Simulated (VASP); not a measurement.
# C in VASP: single point with PBEsol+D4

Aim: the single point of C with PBEsol+D4.

Everything below comes from runs of VASP 6.6.1. Logs are shortened: lines on timing, memory, paths and dates and some standing lists are left out, and cuts for length are marked.

**1. The cell of the first run**

The cell holds a slab with vacuum, 6 atoms: a = 4.077 Å, b = 4.077 Å, c = 25.220 Å, α = 90.00°, β = 90.00°, γ = 120.00°.

**2. Single point, PBEsol+D4**

The input, INCAR:

```
SYSTEM = C
PREC = Accurate ; ENCUT = 520
EDIFF = 1E-6 ; ISMEAR = 0
SIGMA = 0.04 ; LREAL = .False.
LASPH = .True. ; NELM = 120
ALGO = Normal ; ISIF = 2
LWAVE = .False. ; LCHARG = .False.
LDIPOL = .True. ; IDIPOL = 3
DIPOL = 0.5 0.5 0.296 ; GGA = PS
IVDW = 13 ; NBANDS = 21
GGA_COMPAT = .False. ; NELMDL = -8
```

The input, KPOINTS:

```
Automatic mesh
0
Gamma
  9 9 1
  0 0 0
```

The input, POSCAR:

```
C
1.0
    0.0000000000      4.0769159791      0.0000000000
   -3.5307128070     -2.0384579896      0.0000000000
    0.0000000000      0.0000000000     25.2200000000
C
6
Direct
    0.6666670000      0.6666670000      0.2962058023
    0.3332755192      0.9999782731      0.2962058314
    0.9999643063      0.3332755015      0.2962058000
    0.3332755059      0.3332754784      0.2962058241
    0.9999643051      0.6666670689      0.2962057922
    0.6666670949      0.9999782676      0.2962058196
```

Potentials or basis: VASP PAW PBE potentials, release 64 (C).

Launch:

```bash
$ cat potpaw_PBE.64/C/POTCAR > POTCAR
$ mpirun -np 1 vasp_std > vasp.out
```

OUTCAR:

```text
SYSTEM = C
   PREC = Accurate
   ENCUT = 520
   EDIFF = 1E-6
   ISMEAR = 0
   LREAL = .False.
   LASPH = .True.
   NELM = 120
   ISIF = 2
   GGA = PS
   IVDW = 13
   NELMDL = -8

 ion  position               nearest neighbor table
   1  0.667  0.667  0.296-   5 1.36   6 1.36   4 1.36
   2  0.333  1.000  0.296-   4 1.36   5 1.36   6 1.36
   3  1.000  0.333  0.296-   6 1.36   4 1.36   5 1.36
   4  0.333  0.333  0.296-   2 1.36   3 1.36   1 1.36
   5  1.000  0.667  0.296-   1 1.36   2 1.36   3 1.36
   6  0.667  1.000  0.296-   3 1.36   1 1.36   2 1.36

  LATTYP: Found a hexagonal cell.
 ALAT       =     4.0769159791
 C/A-ratio  =     6.1860485056

  Lattice vectors:

 A1 = (   0.0000000000,   4.0769159791,   0.0000000000)
 A2 = (  -3.5307128070,  -2.0384579896,   0.0000000000)
 A3 = (   0.0000000000,   0.0000000000,  25.2200000000)

Analysis of symmetry for initial positions (statically):
=====================================================================
 Subroutine PRICEL returns:
 Original cell was already a primitive cell.

 Routine SETGRP: Setting up the symmetry group for a
 hexagonal supercell.

 Subroutine GETGRP returns: Found 12 space group operations
 (whereof  1 operations were pure point group operations)
 out of a pool of 24 trial point group operations.

The static configuration has the point symmetry C_1 .
 The point group associated with its full space group is D_3h.

Analysis of symmetry for dynamics (positions and initial velocities):
=====================================================================
 Subroutine PRICEL returns:
 Original cell was already a primitive cell.

 Routine SETGRP: Setting up the symmetry group for a
 hexagonal supercell.

 Subroutine GETGRP returns: Found 12 space group operations
 (whereof  1 operations were pure point group operations)
 out of a pool of 24 trial point group operations.

The dynamic configuration has the point symmetry C_1 .
 The point group associated with its full space group is D_3h.

 Subroutine INISYM returns: Found 12 space group operations
 (whereof  1 operations are pure point group operations),
 and found     1 'primitive' translations

----------------------------------------------------------------------------------------

                                     Primitive cell

  volume of cell :     363.0273

  direct lattice vectors                    reciprocal lattice vectors
     0.000000000  4.076915979  0.000000000    -0.141614464  0.245283446  0.000000000
    -3.530712807 -2.038457990  0.000000000    -0.283228927  0.000000000  0.000000000
     0.000000000  0.000000000 25.220000000     0.000000000  0.000000000  0.039651071

  length of vectors
     4.076915979  4.076915979 25.220000000     0.283228927  0.283228927  0.039651071

  position of ions in fractional coordinates (direct lattice)
     0.666667000  0.666667000  0.296205802
     0.333275519  0.999978273  0.296205831
     0.999964306  0.333275501  0.296205800
     0.333275506  0.333275478  0.296205824
     0.999964305  0.666667069  0.296205792
     0.666667095  0.999978268  0.296205820

  ion indices of the primitive-cell ions
   primitive index   ion index
                 1           1
                 2           2
                 3           3
                 4           4
                 5           5
                 6           6

----------------------------------------------------------------------------------------

 KPOINTS: Automatic mesh

Automatic generation of k-mesh.
 Grid dimensions read from file:
 generate k-points for:    9    9    1

 Generating k-lattice:

  Cartesian coordinates                     Fractional coordinates (reciprocal lattice)
    -0.015734940  0.027253716  0.000000000     0.111111111 -0.000000000  0.000000000
    -0.031469881  0.000000000  0.000000000     0.000000000  0.111111111  0.000000000
     0.000000000  0.000000000  0.039651071     0.000000000  0.000000000  1.000000000

  Length of vectors
     0.031469881  0.031469881  0.039651071

  Shift w.r.t. Gamma in fractional coordinates (k-lattice)
     0.000000000  0.000000000  0.000000000

 Subroutine IBZKPT returns following result:
 ===========================================

 Found     12 irreducible k-points:

 Following reciprocal coordinates:
            Coordinates               Weight
  0.000000  0.000000  0.000000      1.000000
  0.111111  0.000000  0.000000      6.000000
  0.222222  0.000000  0.000000      6.000000
  0.333333  0.000000  0.000000      6.000000
  0.444444  0.000000  0.000000      6.000000
  0.111111  0.111111  0.000000      6.000000
  0.222222  0.111111  0.000000     12.000000
  0.333333  0.111111  0.000000     12.000000
  0.444444  0.111111  0.000000      6.000000
  0.222222  0.222222  0.000000      6.000000
  0.333333  0.222222  0.000000     12.000000
  0.333333  0.333333  0.000000      2.000000
   k-points           NKPTS =     12   k-points in BZ     NKDIM =     12   number of bands    NBANDS=     21
   number of dos      NEDOS =    301   number of ions     NIONS =      6
   total plane-waves  NPLWV = 172800
   dimension x,y,z NGX =    30 NGY =   30 NGZ =  192
   dimension x,y,z NGXF=    60 NGYF=   60 NGZF=  384
   ions per type =               6
   NGX,Y,Z   is equivalent  to a cutoff of  12.23, 12.23, 12.66 a.u.
   NGXF,Y,Z  is equivalent  to a cutoff of  24.47, 24.47, 25.31 a.u.
 SYSTEM =  C
   PREC   = accura    normal or accurate (medium, high low for compatibility)
   ISTART =      0    job   : 0-new  1-cont  2-samecut
   ICHARG =      2    charge: 1-file 2-atom 10-const
   ISPIN  =      1    spin polarized calculation?
   LNONCOLLINEAR =      F non collinear calculations
   LSORBIT =      F    spin-orbit coupling
   LASPH  =      T    aspherical Exc in radial PAW
   ENCUT  =  520.0 eV  38.22 Ry    6.18 a.u.   7.58  7.58 46.89*2*pi/ulx,y,z
   NELM   =    120;   NELMIN=  2; NELMDL= -8     # of ELM steps
   EDIFF  = 0.1E-05   stopping-criterion for ELM
   LREAL  =      F    real-space projection
   EDIFFG = 0.1E-04   stopping-criterion for IOM
   NSW    =      0    number of steps for IOM
   IBRION =     -1    ionic relax: 0-MD 1-quasi-New 2-CG
   NFREE  =      0    steps in history (QN), initial steepest desc. (CG)
   ISIF   =      2    stress and relaxation
   ISYM   =      2    0-nonsym 1-usesym 2-fastsym
   POTIM  = 0.5000    time-step for ionic-motion
   TEBEG  =    0.0;   TEEND  =   0.0 temperature during run
   PSTRESS=    0.0 pullay stress
   NELECT =      24.0000    total number of electrons
   NUPDOWN=      -1.0000    fix difference up-down
   EMIN   =  10.00;   EMAX   =-10.00  energy-range for DOS
   EFERMI =   0.00;   METHOD = LEGACY
   ISMEAR =     0;   SIGMA  =   0.04  broadening in eV -4-tet -1-fermi 0-gaus
   EFERMI_NEDOS =   21; number of points for ismear=-14 and -15
   IALGO  =     38    algorithm
   IMIX   =      4    mixing-type and parameters
     AMIX     =   0.40;   BMIX     =  1.00
     AMIX_MAG =   1.60;   BMIX_MAG =  1.00
  volume/ion in A,a.u.               =      60.50       408.30
  Fermi-wavevector in a.u.,A,eV,Ry     =   0.661961  1.250924  5.961963  0.438192
  Thomas-Fermi vector in A             =   1.734882
   LORBIT       =      0    0 simple, 1 ext, 2 COOP (PROOUT), +10 PAW based schemes
   GGA     = PS    functional components
   LHFCALC =     F    Hartree Fock is set to
   AEXX    =    0.0000 exact exchange contribution
   IVDW    =    13    specifies the selected vdW correction
   LEPSILON=     F    determine dielectric tensor
   LRPA    =     F    only Hartree local field effects (RPA)
 non-spin polarized calculation
 Gauss-broadening in eV      SIGMA  =   0.04
  energy-cutoff  :      520.00
  volume of cell :      363.03
 maximum number of plane-waves:      9835
   NGX = 15   NGY = 15   NGZ = 93

 dipolmoment           0.000000      0.000000     -0.000000 electrons x Angstroem

 number of electron      23.9999994 magnetization

 dipolmoment           0.000000      0.000000      0.000001 electrons x Angstroem

 Free energy of the ion-electron system (eV)
  ---------------------------------------------------
  ext. energy  EPLUGINS =         0.00000000
  ---------------------------------------------------
  free energy    TOTEN  =       -56.96216095 eV

  energy without entropy =      -56.96104857  energy(sigma->0) =      -56.96160476

 E-fermi :  -2.6542     XC(G=0):  -1.7517

 val. band max:       -2.6559399996   @ k =   0.0000   0.0000   0.0000
 cond. band min:      -2.6524903360   @ k =   0.0000   0.0000   0.0000
 fundamental gap:      0.0034496636
 Fermi energy:        -2.6542146774

 k-point     1 :       0.0000    0.0000    0.0000
  band No.  band energies     occupation
      1     -23.2808      2.00000
      2     -15.5877      2.00000
      3     -15.5877      2.00000
      4     -15.5854      2.00000
      5     -15.5854      2.00000
      6     -14.3189      2.00000
[... 13 lines left out ...]
     20       3.1143      0.00000
     21       3.5047      0.00000

 k-point     2 :       0.1111    0.0000    0.0000
  band No.  band energies     occupation
      1     -23.1755      2.00000
      2     -16.8624      2.00000
      3     -16.2729      2.00000
      4     -15.7067      2.00000
      5     -14.7327      2.00000
      6     -13.6821      2.00000
[... 13 lines left out ...]
     20       3.2617      0.00000
     21       3.6511      0.00000

 k-point     3 :       0.2222    0.0000    0.0000
  band No.  band energies     occupation
      1     -22.8600      2.00000
      2     -18.2774      2.00000
      3     -16.7890      2.00000
      4     -16.2251      2.00000
      5     -13.7164      2.00000
      6     -12.6264      2.00000
[... 13 lines left out ...]
     20       3.7037      0.00000
     21       4.0910      0.00000
[... 169 lines left out ...]
 k-point    11 :       0.3333    0.2222    0.0000
  band No.  band energies     occupation
      1     -21.2969      2.00000
      2     -20.3723      2.00000
      3     -19.4578      2.00000
      4     -14.1881      2.00000
      5     -12.6025      2.00000
      6     -11.0604      2.00000
[... 13 lines left out ...]
     20       4.7758      0.00000
     21       4.9310      0.00000

 k-point    12 :       0.3333    0.3333    0.0000
  band No.  band energies     occupation
      1     -20.4753      2.00000
      2     -20.4732      2.00000
      3     -20.4729      2.00000
      4     -12.6581      2.00000
      5     -12.6577      2.00000
      6     -12.6554      2.00000
[... 13 lines left out ...]
     20       5.0939      0.00000
     21       5.0940      0.00000

------------------------ aborting loop because EDIFF is reached ----------------------------------------

 vacuum level on the upper side and lower side of the slab       (xc-potential included)        -0.007        -0.007

  DFT-D4 for vdW energy calculation

  Edisp (eV):   -0.31922

  FORCE on cell =-STRESS in cart. coord.  units (eV):
  Direction    XX          YY          ZZ          XY          YZ          ZX
  --------------------------------------------------------------------------------------
  -------------------------------------------------------------------------------------
  Total      20.10652    20.10652    -0.03744     0.00000     0.00000     0.00000
  in kB      88.73772    88.73772    -0.16525     0.00000     0.00000     0.00000
  external pressure =       59.10 kB  Pullay stress =        0.00 kB

 VOLUME and BASIS-vectors are now :
 -----------------------------------------------------------------------------
  energy-cutoff  :      520.00
  volume of cell :      363.03
      direct lattice vectors                 reciprocal lattice vectors
     0.000000000  4.076915979  0.000000000    -0.141614464  0.245283446  0.000000000
    -3.530712807 -2.038457990  0.000000000    -0.283228927  0.000000000  0.000000000
     0.000000000  0.000000000 25.220000000     0.000000000  0.000000000  0.039651071

 POSITION                                       TOTAL-FORCE (eV/Angst)
 -----------------------------------------------------------------------------------
     -2.35381      1.35897      7.47031         0.006860     -0.005340     -0.000000
     -3.53064     -0.67968      7.47031         0.001195      0.008611      0.000000
     -1.17670      3.39740      7.47031        -0.008055     -0.003270     -0.000000
     -1.17670      0.67937      7.47031        -0.008055      0.003270      0.000000
     -2.35381      2.71780      7.47031         0.006860      0.005340     -0.000000
     -3.53064      0.67953      7.47031         0.001195     -0.008611      0.000000
 -----------------------------------------------------------------------------------
    total drift:                               -0.000082      0.000058     -0.000093

  FREE ENERGIE OF THE ION-ELECTRON SYSTEM (eV)
  ---------------------------------------------------
  free  energy   TOTEN  =       -57.2813819233 eV

  energy  without entropy=      -57.2802695484  energy(sigma->0) =      -57.28082574

 vacuum level on the upper side and lower side of the slab         1.245         1.245
```

Wall time 6.2 min (1 thread of Intel Xeon (Emerald Rapids), shared host); peak memory 0.43 GiB.

What came out:

```yaml
Free_energy: -57.2814 eV
Largest_force: 0.009 eV/Å
Band_gap_on_the_k_mesh: zero (filled and empty bands touch)
Dispersion_energy_per_atom: -0.053 eV
```

Forces on the atoms (eV/Å):
```
C    0.007 -0.005  0.000
C    0.001  0.009  0.000
C   -0.008 -0.003  0.000
C   -0.008  0.003  0.000
C    0.007  0.005  0.000
C    0.001 -0.009  0.000
```

Levels at points of the mesh, in eV from the Fermi level:
| k point | band 9 | band 10 | band 11 | band 12 | band 13 | band 14 | band 15 | band 16 |
| --- | --- | --- | --- | --- | --- | --- | --- | --- |
| (0.00, 0.00, 0.00) | -2.92 | -2.92 | 0.00 | 0.00 | 0.00 | 0.00 | 2.96 | 3.75 |

Caveat: the PAW data sets were made with another functional, which shifts forces and pressure a little.
